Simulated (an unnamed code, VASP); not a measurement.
# Cross-check of TiO2 between VASP and the unnamed code, part 2 of 2

One calculation is typed for both programs; each brings its own data sets. How far apart do they land? The cell is generated by rule, not measured, and may not be a known phase. The cell is taken from a series of runs on this material, whose earlier steps may have relaxed, scaled, displaced or heated it; both programs get it as it stands.

VASP 6.6.1 and the unnamed code.

So far. Step 5 (unnamed code: single point, r2SCAN, pair 2): The run ends at a pressure of 0.19 GPa, with forces up to 0.17 eV/Å.

## Step 6: VASP: single point, r2SCAN, pair 2

Level of this step: r2SCAN, no spin polarisation; plane waves and PAW (Ti_sv, O); invented cell (VASP).

The same cell, functional, mesh and smearing now go to VASP, with its own data sets.

INCAR reads:

```
SYSTEM = TiO2
PREC = Accurate
ENCUT = 660
EDIFF = 1E-06
NELM = 120
ISMEAR = 0
SIGMA = 0.02
LREAL = .FALSE.
ALGO = Normal
METAGGA = R2SCAN
LASPH = .TRUE.
NBANDS = 45
LORBIT = 11
LWAVE = .FALSE.
LCHARG = .FALSE.
ISIF = 2
GGA_COMPAT = .FALSE.
EFERMI = MIDGAP
LMIXTAU = .TRUE.
KPAR = 2
```

POSCAR reads:

```
TiO2
1.0
    0.0000000000      0.0000000000      4.7603657471
    4.4607328738      2.5753994198      0.0000000000
    0.0000051145      5.1508076981      0.0000000000
Ti O
3 6
Direct
    0.9831945686      0.6666665490      0.6666665490
    0.0168054305      0.9999998824      0.9999998824
    0.9999999996      0.3333332157      0.3333332157
    0.2005696184      0.0002414927      0.3328499951
    0.2005696184      0.3328499951      0.6669081593
    0.2005696184      0.6669081593      0.0002414927
    0.7994303807      0.3338164363      0.9997582721
    0.7994303807      0.6664249387      0.3338164363
    0.7994303807      0.9997582721      0.6664249387
```

KPOINTS reads:

```
Automatic mesh
0
Gamma
4 6 6
0 0 0
```

Potentials, in the order of the species: Ti_sv and O (PBE family, release 64).

Started as:

```console
$ mpirun -np 2 vasp_std
```

Numbers of over 12 decimals in the logs are rounded to 6 here.

Output:

```text
[banner, memory and clock lines left out]
running    2 mpi-ranks, on    1 nodes
[...]
[... a notice as in an earlier step ...]

 LDA part: xc-table for (None), standard interpolation
 POSCAR, INCAR and KPOINTS ok, starting setup
[...]
entering main loop
       N       E                     dE             d eps       ncg     rms          rms(c)
DAV:   1     0.119177441587E+04    0.11918E+04   -0.41786E+04  2700   0.221E+03
DAV:   2     0.941712855501E+02   -0.10976E+04   -0.10591E+04  2751   0.639E+02
DAV:   3    -0.133510630503E+03   -0.22768E+03   -0.22136E+03  3780   0.250E+02
DAV:   4    -0.149424188841E+03   -0.15914E+02   -0.15879E+02  4248   0.700E+01
[...]
DAV:  20    -0.103264024920E+03    0.76179E-05   -0.34164E-06  2220   0.157E-02    0.361E-03
DAV:  21    -0.103264037747E+03   -0.12827E-04   -0.32683E-06  2428   0.155E-02    0.169E-03
DAV:  22    -0.103264038257E+03   -0.51086E-06   -0.35523E-07  1350   0.571E-03
   1 F= -.10326404E+03 E0= -.10326404E+03  d E =0.000000E+00
```

OUTCAR, selected parts (step 6):

```text
  Total        1.0325949      1.0325949      0.3475742     -0.0000001     -0.0000000      0.0000000
  in kB       15.1258206     15.1258206      5.0913916     -0.0000008     -0.0000000      0.0000000
  external PRESSURE =      11.7810109 kB  Pullay stress =       0.0000000 kB

 POSITION                                       TOTAL-FORCE (eV/Angst)
 -----------------------------------------------------------------------------------
      2.97382      5.15080      4.68037        -0.000000     -0.000000     -0.122629
      4.46074      7.72621      0.08000         0.000000      0.000000      0.122629
      1.48691      2.57540      4.76037         0.000000      0.000000     -0.000000
      0.00108      1.71507      0.95478        -0.002707      0.044363      0.106319
      1.48476      4.29234      0.95478         0.039773     -0.019837      0.106319
      2.97490      1.71880      0.95478        -0.037066     -0.024526      0.106319
      1.48907      6.00927      3.80558        -0.039773      0.019837     -0.106319
      2.97275      3.43573      3.80558         0.002707     -0.044363     -0.106319
      4.45966      6.00740      3.80558         0.037066      0.024526     -0.106319
 -----------------------------------------------------------------------------------
    total drift:                                0.004142      0.003549      0.000891

  FREE ENERGIE OF THE ION-ELECTRON SYSTEM (eV)
  ---------------------------------------------------
  free  energy   TOTEN  =      -103.2640382574 eV

  energy  without entropy=     -103.2640382574  energy(sigma->0) =     -103.26403826

[... 3 further parts left out ...]
[key lines of the parts left out:]
E-fermi :   3.6517
```

The run ends at a pressure of 1.18 GPa, with forces up to 0.12 eV/Å.

## Step 7: Differences

The two programs side by side:

```
              quantity  unnamed  VASP  difference
        pressure (GPa)    0.19   1.18       -0.99
gap on the k mesh (eV)   3.023  3.048      -0.025
```

Forces (eV/Å; atoms numbered as in POSCAR):

```
atom         unnamed x, y, z           VASP x, y, z
 Ti1    0.000, 0.000, -0.173   0.000, 0.000, -0.123
 Ti2     0.000, 0.000, 0.173    0.000, 0.000, 0.123
 Ti3     0.000, 0.000, 0.000    0.000, 0.000, 0.000
  O4     0.011, 0.018, 0.019   -0.003, 0.044, 0.106
  O5    0.010, -0.018, 0.019   0.040, -0.020, 0.106
  O6    -0.021, 0.000, 0.019  -0.037, -0.025, 0.106
  O7   -0.010, 0.018, -0.019  -0.040, 0.020, -0.106
  O8  -0.011, -0.018, -0.019  0.003, -0.044, -0.106
  O9    0.021, 0.000, -0.019   0.037, 0.025, -0.106
```

The forces differ by 46 meV/Å r.m.s., which is 71.4 % of the r.m.s. force of 0.064 eV/Å (both taken over all components). A gap on the mesh is an upper bound, since the band edges may lie between its points.

## Step 8: VASP: single point, r2SCAN, pair 3

With cell and atoms fixed, the geometry can't cause a difference; cores, projectors, grids and the points listed under the comparison can.

INCAR is that of step 6.

POSCAR reads:

```
TiO2
1.0
    0.0000000000      0.0000000000      4.7603657471
    4.4607328738      2.5753994198      0.0000000000
    0.0000051145      5.1508076981      0.0000000000
Ti O
3 6
Direct
    0.9705904951      0.6666664608      0.6666664608
    0.0294095034      0.9999997942      0.9999997942
    0.9999999992      0.3333331275      0.3333331275
    0.2005696181      0.0004226122      0.3324874914
    0.2005696181      0.3324874914      0.6670892789
    0.2005696181      0.6670892789      0.0004226122
    0.7994303804      0.3341787636      0.9995769761
    0.7994303804      0.6662436428      0.3341787636
    0.7994303804      0.9995769761      0.6662436428
```

KPOINTS is that of step 6.

Started as:

```console
$ mpirun -np 2 vasp_std
```

Output:

```text
[... set-up lines as in an earlier step ...]
 entering main loop
       N       E                     dE             d eps       ncg     rms          rms(c)
DAV:   1     0.119190791144E+04    0.11919E+04   -0.41431E+04  2700   0.221E+03
DAV:   2     0.920593087087E+02   -0.10998E+04   -0.10597E+04  2774   0.641E+02
DAV:   3    -0.133254329076E+03   -0.22531E+03   -0.21881E+03  3717   0.251E+02
DAV:   4    -0.149317762137E+03   -0.16063E+02   -0.16026E+02  4280   0.703E+01
[...]
DAV:  20    -0.103277569171E+03    0.37245E-05   -0.13343E-06  1436   0.113E-02    0.275E-03
DAV:  21    -0.103277573524E+03   -0.43531E-05   -0.72699E-07  1363   0.731E-03    0.149E-03
DAV:  22    -0.103277574503E+03   -0.97826E-06   -0.38346E-07  1350   0.529E-03
   1 F= -.10327757E+03 E0= -.10327757E+03  d E =0.000000E+00
```

OUTCAR, selected parts (step 8):

```text
  Total        1.3093813      1.3093813      0.5778101      0.0000006      0.0000000      0.0000000
  in kB       19.1802861     19.1802861      8.4639689      0.0000092      0.0000000      0.0000000
  external PRESSURE =      15.6081803 kB  Pullay stress =       0.0000000 kB

 POSITION                                       TOTAL-FORCE (eV/Angst)
 -----------------------------------------------------------------------------------
      2.97382      5.15080      4.62037         0.000000      0.000000     -0.087796
      4.46074      7.72621      0.14000         0.000000      0.000000      0.087796
      1.48691      2.57540      4.76037         0.000000      0.000000     -0.000000
      0.00189      1.71367      0.95478         0.000876      0.125548      0.146933
      1.48314      4.29234      0.95478         0.108290     -0.063533      0.146933
      2.97571      1.72020      0.95478        -0.109166     -0.062015      0.146933
      1.49069      6.00927      3.80558        -0.108290      0.063533     -0.146933
      2.97194      3.43713      3.80558        -0.000876     -0.125548     -0.146933
      4.45885      6.00600      3.80558         0.109166      0.062015     -0.146933
 -----------------------------------------------------------------------------------
    total drift:                                0.007180      0.006211      0.001540

  FREE ENERGIE OF THE ION-ELECTRON SYSTEM (eV)
  ---------------------------------------------------
  free  energy   TOTEN  =      -103.2775745027 eV

  energy  without entropy=     -103.2775745027  energy(sigma->0) =     -103.27757450

[... 2 parts as in an earlier step ...]

[... 1 further part left out ...]
[key lines of the parts left out:]
E-fermi :   3.6580
```

The run ends at a pressure of 1.56 GPa, with forces up to 0.19 eV/Å.

## Step 9: unnamed code: single point, r2SCAN, pair 3

The same cell, functional, mesh and smearing now go to the unnamed code, which takes its cutoff from its data sets.

The cell is taken from a series of runs on this material, whose earlier steps may have relaxed, scaled, displaced or heated it; both programs get it as it stands.

input.yaml reads:

```yaml
crystal:
  lattice:
    - [0.0, 0.0, 4.7603657471]
    - [4.4607328738, 2.5753994198, 0.0]
    - [5.1145e-06, 5.1508076981, 0.0]
  atoms:
    - { symbol: Ti, position: [-0.0294095049, 0.6666668725, 0.6666664608] }
    - { symbol: Ti, position: [0.0294095034, -2.058e-07, 2.058e-07] }
    - { symbol: Ti, position: [1.5e-09, 0.3333333333, 0.3333333333] }
    - { symbol: O, position: [0.2005695308, 0.0004228528, 0.3324876875] }
    - { symbol: O, position: [0.2005697069, 0.3324876875, 0.6670895194] }
    - { symbol: O, position: [0.2005696188, 0.667089521, 1.0004227624] }
    - { symbol: O, position: [0.7994302931, 0.3341789791, 0.9995771932] }
    - { symbol: O, position: [0.7994304692, 0.6662438139, 0.3341789791] }
    - { symbol: O, position: [0.7994303812, -0.0004228084, 0.6662438584] }
kpoints:
  mp_grid: { grid: [4, 6, 6] }
hamiltonian:
  xc: r2scan
scf:
  occupations: { method: gaussian, width: 0.02 }
output:
  forces: true
  stress: true
  eigenvalues: true
  write_density: true
  write_potential: true
  elf: true
  volumetric_format: npy
```

Started as:

```console
$ dft run input.yaml --threads 4 --pin off --max-ram 7168MiB --backend cpu --events-out ev --progress --plain --runs-dir out
```

Output:

```text
[...]
Crystal: 9 atoms, lattice volume = 109.376 Å³
Basis set: ecut = 500 eV, 2801 PW (Γ), exchange–correlation on 144×160×160 points (64 copies of the dense FFT grid, shifted against one another)
Bands: 45, of which v1, the nominal top of the filled ones, is band 36 counted from 1 (35 counted from 0)
Symmetry: 6 space group operations
[...]
k-point 0: bands = [... 32 lower, 4.6307, 5.4139, 5.4139, 5.4854, 8.8845, 8.8845, 8.9679, 9.0987, ... 5 higher]
  k-point 1: bands = [... 32 lower, 4.8173, 5.0190, 5.1994, 5.5932, 9.0097, 9.0806, 9.0925, 9.2142, ... 5 higher]
  k-point 2: bands = [... 32 lower, 4.6918, 4.7075, 5.2792, 5.7519, 9.1421, 9.3767, 9.4021, 9.4865, ... 5 higher]
  k-point 29: bands = [... 32 lower, 4.4400, 5.4113, 5.4113, 5.4481, 9.2891, 9.2891, 9.3060, 9.7918, ... 5 higher]
[key lines of the parts left out:]
SCF converged after 9 iterations
Free energy (F): -10937.489058 eV
Fermi energy:    7.309971 eV
P = ⅓ Tr σ = 0.5686 GPa (5.686 kbar)
```

Elapsed: 7.1 s, on 4 threads of Arm Neoverse V2, shared host; peak memory 0.76 GiB.

The run ends at a pressure of 0.57 GPa, with forces up to 0.17 eV/Å.

## Step 10: Side by side

Compared:

```
              quantity  unnamed  VASP  difference
        pressure (GPa)    0.57   1.56       -0.99
gap on the k mesh (eV)   3.116  3.138      -0.022
```

Forces (eV/Å; atoms numbered as in POSCAR):

```
atom         unnamed x, y, z            VASP x, y, z
 Ti1    0.000, 0.000, -0.169    0.000, 0.000, -0.088
 Ti2     0.000, 0.000, 0.169     0.000, 0.000, 0.088
 Ti3     0.000, 0.000, 0.000     0.000, 0.000, 0.000
  O4     0.022, 0.080, 0.059     0.001, 0.126, 0.147
  O5    0.059, -0.059, 0.059    0.108, -0.064, 0.147
  O6   -0.081, -0.021, 0.059   -0.109, -0.062, 0.147
  O7   -0.059, 0.059, -0.059   -0.108, 0.064, -0.147
  O8  -0.022, -0.080, -0.059  -0.001, -0.126, -0.147
  O9    0.081, 0.021, -0.059    0.109, 0.062, -0.147
```

The forces differ by 53 meV/Å r.m.s., which is 55.8 % of the r.m.s. force of 0.094 eV/Å (both taken over all components). A gap on the mesh is an upper bound, since the band edges may lie between its points.

## Step 11: Outcome

* r.m.s. force difference (single point, r2SCAN, pair 1): 2.2 % of the r.m.s. force
* difference in pressure (single point, r2SCAN, pair 1): -0.85 GPa
* r.m.s. force difference (single point, r2SCAN, pair 2): 46 meV/Å
* difference in pressure (single point, r2SCAN, pair 2): -0.99 GPa
* r.m.s. force difference (single point, r2SCAN, pair 3): 53 meV/Å
* difference in pressure (single point, r2SCAN, pair 3): -0.99 GPa

The r.m.s. force difference is 53 meV/Å (single point, r2SCAN, pair 3), beyond the 12 meV/Å picked in this series as the mark of a large difference. What causes the difference of the single point, r2SCAN, pair 2 pair stays open here. What causes the difference of the single point, r2SCAN, pair 3 pair stays open here. 4 further pairs of this series are not shown here. Such differences can come from data sets, numerical settings and the points named under the comparisons, not from the functional's error against experiment.

[Lines on the potential files, build, host, timing and source positions are cut from VASP's logs without a mark.]

[Logs are printed without paths, hosts, clocks, repeated set-up lines and the standing remarks that a program may print on its own settings, such as how far it seeks lower states.]

[Hosts, paths, dates, database ids (printed as entryN), source tags and the programs' standing remarks are cut or masked in the printed files.]

[VASP runs that did not converge can be left out without a line of their own.]
